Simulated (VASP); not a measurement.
# ZrSi2 with r2SCAN + rVV10: from relaxation to properties, part 2 of 6

What structure does ZrSi2 take at this level, and what are its properties? The start is a cell from a database of measured crystal structures.

VASP 6.6.1; r2SCAN with rVV10; plane waves and PAW (Zr_sv, Si).

So far: The structure; Relaxing cell and atoms (r2SCAN + rVV10).

The database entry behind the starting cell differs from later determinations by our own check (a about 0.3 % long), so it need not match the best structure at ambient conditions.

## Step 2: Relaxing cell and atoms (r2SCAN + rVV10) (continued)

Relaxation path:

```csv
step,energy less that of the first step (eV),largest force (eV/Å),pressure (GPa),volume (Å³)
1,0.0000,0.0877,-0.69,100.26
2,-0.0033,0.0558,0.87,99.22
3,-0.0040,0.0563,0.41,99.52
4,-0.0056,0.0532,0.04,99.84
5,-0.0056,0.0621,-0.04,99.92
6,-0.0060,0.0266,-0.01,99.94
7,-0.0061,0.0167,0.00,99.95
8,-0.0061,0.0061,-0.01,99.95
```

```csv
"conventional cell, symmetrised",before,after,change
a (Å),3.706,3.683,-0.6 %
b (Å),14.735,14.836,+0.7 %
c (Å),3.672,3.658,-0.4 %
volume (Å³/atom),16.71,16.66,-0.3 %
```

Final coordinates:

```cif
data_structure
_symmetry_space_group_name_H-M 'P 1'
_symmetry_Int_Tables_number 1
_cell_length_a 3.6583
_cell_length_b 3.6830
_cell_length_c 7.6433
_cell_angle_alpha 76.058
_cell_angle_beta 90.000
_cell_angle_gamma 90.000
_cell_volume 99.95
loop_
_atom_site_label
_atom_site_type_symbol
_atom_site_fract_x
_atom_site_fract_y
_atom_site_fract_z
_atom_site_occupancy
Zr1 Zr 0.75000 0.89399 0.21202 1
Zr2 Zr 0.25000 0.10601 0.78798 1
Si3 Si 0.75000 0.55183 0.89633 1
Si4 Si 0.25000 0.44817 0.10367 1
Si5 Si 0.75000 0.25022 0.49956 1
Si6 Si 0.25000 0.74978 0.50044 1
```

Numbers from this step:

- electrons: 40
- bands: 26
- irreducible k-points: 64
- symmetry operations: 8
- free energy (TOTEN): -83.9883 eV
- energy at zero smearing: -83.9880 eV
- Fermi energy: 10.12 eV
- pressure: -0.005955 GPa
- metallic: yes
- SCF cycles over all ionic steps: 51

It ends with a largest force of 0.006 eV/Å and a pressure of -0.01 GPa. The volume lies -0.3 % from that of the database's start, which holds the thermal and zero-point expansion of its experiment.

## Step 3: Density, ELF and potential (r2SCAN + rVV10)

A single point on the relaxed cell gives a clean self-consistent state, with density, ELF and potential written out.

INCAR

```
SYSTEM = ZrSi2
PREC = Accurate
ENCUT = 400
EDIFF = 1E-06
NELM = 100
ISMEAR = 0
SIGMA = 0.05
LREAL = .FALSE.
ALGO = Normal
METAGGA = R2SCAN
LUSE_VDW = .TRUE.
IVDW_NL = 2
BPARAM = 11.95
CPARAM = 0.0093
LASPH = .TRUE.
NBANDS = 26
LORBIT = 11
LWAVE = .FALSE.
LCHARG = .TRUE.
ISIF = 2
LELF = .TRUE.
LVHAR = .TRUE.
```

POSCAR

```
ZrSi2
1.0
    0.0000000000      0.0000000000     -3.6583043904
   -3.6830251980      0.0000000000      0.0000000000
   -1.8415125990      7.4180936140      0.0000000000
Zr Si
2 4
Direct
    0.7500000000      0.8939875524      0.2120248951
    0.2500000000      0.1060124476      0.7879751049
    0.7500000000      0.5518344567      0.8963310865
    0.2500000000      0.4481655433      0.1036689135
    0.7500000000      0.2502193967      0.4995612066
    0.2500000000      0.7497806033      0.5004387934
```

KPOINTS

```
Automatic mesh
0
Gamma
7 8 8
0 0 0
```

The projector-augmented-wave data sets are Zr_sv and Si (PBE family, release 64).

Command:

```console
$ mpirun -np 4 vasp_std
```

Log:

```text
[banner, memory and clock lines left out]
running    4 mpi-ranks, on    1 nodes
 distrk:  each k-point on    4 cores,    1 groups
 distr:  one band on    1 cores,    4 groups

 POSCAR found type information on POSCAR ZrSi
 POSCAR found :  2 types and       6 ions
 [... a notice as in an earlier step ...]

 [... a notice as in an earlier step ...]

 LDA part: xc-table for (None), standard interpolation
|                                                                             |
|           W    W    AA    RRRRR   N    N  II  N    N   GGGG   !!!           |
|           W    W   A  A   R    R  NN   N  II  NN   N  G    G  !!!           |
|           W    W  A    A  R    R  N N  N  II  N N  N  G       !!!           |
|           W WW W  AAAAAA  RRRRR   N  N N  II  N  N N  G  GGG   !            |
|           WW  WW  A    A  R   R   N   NN  II  N   NN  G    G                |
|           W    W  A    A  R    R  N    N  II  N    N   GGGG   !!!           |
|                                                                             |
|     The number of bands has been changed from the values supplied in        |
|     The orbitals not found in the WAVECAR file will be initialized with     |
|     random numbers, which is usually adequate. For correlated               |
|     calculations, however, you should redo the groundstate calculation.     |
|     I found NBANDS = 26. Now, NBANDS = 28.                                  |
|                                                                             |

 POSCAR, INCAR and KPOINTS ok, starting setup
 FFT: planning ... GRIDC
 FFT: planning ... GRID_SOFT
 FFT: planning ... GRID
 WAVECAR not read
 entering main loop
       N       E                     dE             d eps       ncg     rms          rms(c)
Total rVV10 correction in eV:      0.5844641    45.4992893
DAV:   1     0.177202216551E+03    0.17720E+03   -0.17508E+04  4712   0.113E+03
DAV:   2    -0.767142488428E+02   -0.25392E+03   -0.24847E+03  5588   0.310E+02
DAV:   3    -0.979310053232E+02   -0.21217E+02   -0.20974E+02  8980   0.625E+01
DAV:   4    -0.987829500446E+02   -0.85194E+00   -0.84812E+00  6308   0.139E+01
DAV:   5    -0.988133696571E+02   -0.30420E-01   -0.30406E-01  7392   0.204E+00    0.274E+01
Total rVV10 correction in eV:      0.5651442    45.4992893
DAV:   6    -0.839681085056E+02    0.14845E+02   -0.98648E+00  6932   0.174E+01    0.955E+00
Total rVV10 correction in eV:      0.5584846    45.4992894
DAV:   7    -0.839498096511E+02    0.18299E-01   -0.10351E+00  6132   0.550E+00    0.330E+00
Total rVV10 correction in eV:      0.5584805    45.4992894
DAV:   8    -0.839749323093E+02   -0.25123E-01   -0.12274E-01  7220   0.157E+00    0.125E+00
Total rVV10 correction in eV:      0.5589175    45.4992894
DAV:   9    -0.839794952957E+02   -0.45630E-02   -0.12040E-02  6060   0.654E-01    0.284E-01
Total rVV10 correction in eV:      0.5592377    45.4992894
DAV:  10    -0.839799968847E+02   -0.50159E-03   -0.91630E-04  6048   0.210E-01    0.131E-01
Total rVV10 correction in eV:      0.5594912    45.4992894
DAV:  11    -0.839801599183E+02   -0.16303E-03   -0.20684E-04  6536   0.102E-01    0.335E-02
Total rVV10 correction in eV:      0.5595919    45.4992894
DAV:  12    -0.839801892953E+02   -0.29377E-04   -0.34261E-05  6276   0.398E-02    0.163E-02
Total rVV10 correction in eV:      0.5596398    45.4992894
DAV:  13    -0.839801913843E+02   -0.20890E-05   -0.47810E-06  5208   0.141E-02    0.333E-03
Total rVV10 correction in eV:      0.5596393    45.4992894
DAV:  14    -0.839801909484E+02    0.43590E-06   -0.24806E-07  3280   0.329E-03
Total rVV10 correction in eV:      0.5596422    45.4992894
Total rVV10 correction in eV:      0.5596420    45.4992894
   1 F= -.83980191E+02 E0= -.83978720E+02  d E =-.294213E-02
```

The job ended after 52 s (4 MPI ranks of Intel Xeon 6975P-C (Granite Rapids), shared host; peak memory 0.84 GiB; 3.3 min of CPU time).

From OUTCAR (step 3):

```text
  LATTYP: Found a base centered orthorhombic cell.
 ALAT       =     3.6830251980
 B/A-ratio  =     4.0282611251
 C/A-ratio  =     0.9932879070

 Found     84 irreducible k-points:

   k-points           NKPTS =     84   k-points in BZ     NKDIM =     84   number of bands    NBANDS=     28

   ENCUT  =  400.0 eV  29.40 Ry    5.42 a.u.   5.97  6.01 12.46*2*pi/ulx,y,z

   NELECT =      40.0000    total number of electrons

 E-fermi :  10.1149

 k-point     1 :       0.0000    0.0000    0.0000
  band No.  band energies     occupation
    ...
     15       7.1415      2.00000
     16       7.4843      2.00000
     17       7.4873      2.00000
     18       7.5918      2.00000
     19       7.6656      2.00000
     20      10.1507      0.31176
     21      11.3800      0.00000
     22      11.6053      0.00000
     23      11.6326      0.00000
     24      11.8905      0.00000
    ...

 k-point     2 :       0.1429    0.0000    0.0000
  band No.  band energies     occupation
    ...
     15       7.2930      2.00000
     16       7.4995      2.00000
     17       7.6908      2.00000
     18       7.7895      2.00000
     19       8.5578      2.00000
     20      10.3517      0.00000
     21      10.7718      0.00000
     22      10.9767      0.00000
     23      11.1501      0.00000
     24      12.4675      0.00000
    ...

  Total       -0.1174122     -0.0778368      0.1645982      0.0000000      0.0000000      0.0000000
  in kB       -1.8821181     -1.2477238      2.6385109      0.0000000      0.0000000      0.0000000
  external PRESSURE =      -0.1637770 kB  Pullay stress =       0.0000000 kB

  energy-cutoff  :      400.00
  volume of cell :       99.95
      direct lattice vectors                 reciprocal lattice vectors
     0.000000000  0.000000000 -3.658304390     0.000000000  0.000000000 -0.273350682
    -3.683025198  0.000000000  0.000000000    -0.271515927 -0.067402762  0.000000000
    -1.841512599  7.418093614  0.000000000     0.000000000  0.134805524  0.000000000

 POSITION                                       TOTAL-FORCE (eV/Angst)
 -----------------------------------------------------------------------------------
     -3.68303      1.57282     -2.74373        -0.000000     -0.025651      0.000000
     -1.84151      5.84527     -0.91458         0.000000      0.025651     -0.000000
     -3.68303      6.64907     -2.74373        -0.000000     -0.001837      0.000000
     -1.84151      0.76903     -0.91458         0.000000      0.001837      0.000000
     -1.84151      3.70579     -2.74373        -0.000000     -0.001550     -0.000000
     -3.68303      3.71230     -0.91458         0.000000      0.001550      0.000000
 -----------------------------------------------------------------------------------
    total drift:                               -0.000000      0.000000     -0.000000

  FREE ENERGIE OF THE ION-ELECTRON SYSTEM (eV)
  ---------------------------------------------------
  free  energy   TOTEN  =       -83.9801909484 eV

  energy  without entropy=      -83.9772488149  energy(sigma->0) =      -83.97871988

 total charge
# of ion       s       p       d       tot
------------------------------------------
    1        2.147   5.991   1.750   9.888
    2        2.147   5.991   1.750   9.888
    3        0.766   0.954   0.000   1.720
    4        0.766   0.954   0.000   1.720
    5        0.748   0.885   0.000   1.633
    6        0.748   0.885   0.000   1.633
--------------------------------------------------
tot          7.322  15.660   3.501  26.483

[... 3 parts as in an earlier step ...]

[... 7 further parts left out ...]
```

Numbers from this step:

```yaml
scf_cycles: 14
bands: 28
irreducible_k_points: 84
free_energy_toten: -83.9802 eV
energy_at_zero_smearing: -83.9787 eV
fermi_energy: 10.11 eV
pressure: -0.01638 GPa
```

Valence electrons inside each PAW sphere by angular momentum. Sphere charges, by row:

```csv
atom,s (e),p (e),d (e),tot (e)
Zr1,2.147,5.991,1.75,9.888
Zr2,2.147,5.991,1.75,9.888
Si3,0.766,0.954,0,1.72
Si4,0.766,0.954,0,1.72
Si5,0.748,0.885,0,1.633
Si6,0.748,0.885,0,1.633
```

Electrostatic potential energy in the bc plane of the conventional cell at fractional x = 0.000, with atoms of Zr and Si within 0.2 Å of it. With pseudopotentials it is smooth inside the atoms' cores, unlike the true potential.

Values in eV, 6 rows by 16 columns, each cell a mean:
```
 -7 -50 -32  -1   0   2 -19 -47  -5   0   1 -29 -38  -3  -4   0
-12 -65 -44  -1   2   2 -36 -77  -6   1   0 -51 -65  -2   1   2
 -4 -39 -23  -3  -2   2 -12 -29  -6  -2   1 -18 -24  -4 -10  -1
  1  -3  -2 -28 -39   0   0  -3 -39 -29   1   0  -1 -22 -54 -13
  1   1   0 -50 -65  -2   1  -2 -65 -52   0   2   1 -33 -68 -21
  0  -9  -5 -18 -24   1  -1  -5 -24 -18   1  -1  -3 -16 -42  -9
```
Columns run along b (14.8 Å; values clipped at the 3rd and 97th percentile), rows up along c (3.7 Å), edges of the conventional cell, whose origin can differ from the input's. Atoms in or near the plane, at fractional coordinates: Zr at (0.11, 0.75), Zr at (0.89, 0.25), Si at (0.45, 0.75), Si at (0.55, 0.25), Si at (0.75, 0.75), Si at (0.25, 0.25).

Valence density in the bc plane of the conventional cell at fractional x = 0.000, with atoms of Zr and Si within 0.2 Å of it. It is the smooth field of the valence electrons, not physical close to the nuclei.

Ten steps, logarithmic in the rise over the least value, from '0' (-0.1 e/Å³) to '9' (5.3 e/Å³), each cell a mean:
```
335788644444333344455544443344444544444333
347999854333333344334444333344423444333333
347999854333323344114444333445402444333333
346899754443333344444444433344434544333333
334676544444433344555554443334444444455433
333444444544443334444554544333344445788643
333333445423444333444442444333333446999853
333333445402444333344430344322333347999853
333333445444444333444544444333334446899753
334455444444443344455555443333444444676543
```
Columns run along b (14.8 Å), rows up along c (3.7 Å), edges of the conventional cell, whose origin can differ from the input's. Atoms in or near the plane, at fractional coordinates: Zr at (0.11, 0.75), Zr at (0.89, 0.25), Si at (0.45, 0.75), Si at (0.55, 0.25), Si at (0.75, 0.75), Si at (0.25, 0.25).

ELF in the bc plane of the conventional cell at fractional x = 0.000, with atoms of Zr and Si within 0.2 Å of it. It is the smooth field of the valence electrons, not physical close to the nuclei.

Ten even steps from '0' (0.05) to '9' (0.82), each cell a mean:
```
103788524664322488767887764567657984111112
116989821331001586314665434699513897322233
127989831221001575102564324799402898433343
115899722442101487545776544688535996211122
101465326875433479888888875456668862222101
221111269865775457788876886312356523788510
233222599622798534566522586200123215989830
233323699502798533456410376200012116988940
222111489733787445677644686201234314899720
111232248875664468888888886334567742466311
```
Columns run along b (14.8 Å), rows up along c (3.7 Å), edges of the conventional cell, whose origin can differ from the input's. Atoms in or near the plane, at fractional coordinates: Zr at (0.11, 0.75), Zr at (0.89, 0.25), Si at (0.45, 0.75), Si at (0.55, 0.25), Si at (0.75, 0.75), Si at (0.25, 0.25).

In this run the pressure is -0.02 GPa, small enough to go on.

[end of part 2 of 6]

[Lines on the potential files, build, host, timing and source positions are cut from VASP's logs without a mark.]

[Logs are printed without paths, hosts, clocks, repeated set-up lines and the standing remarks that a program may print on its own settings, such as how far it seeks lower states.]

[Hosts, paths, dates, database ids (printed as entryN), source tags and the programs' standing remarks are cut or masked in the printed files.]

[A measured line is paired with the nearest computed mode of its activity, which favours agreement.]

[In band tables of VASP the shares of atoms and orbitals are scaled to a sum of 1 inside the atoms' spheres.]
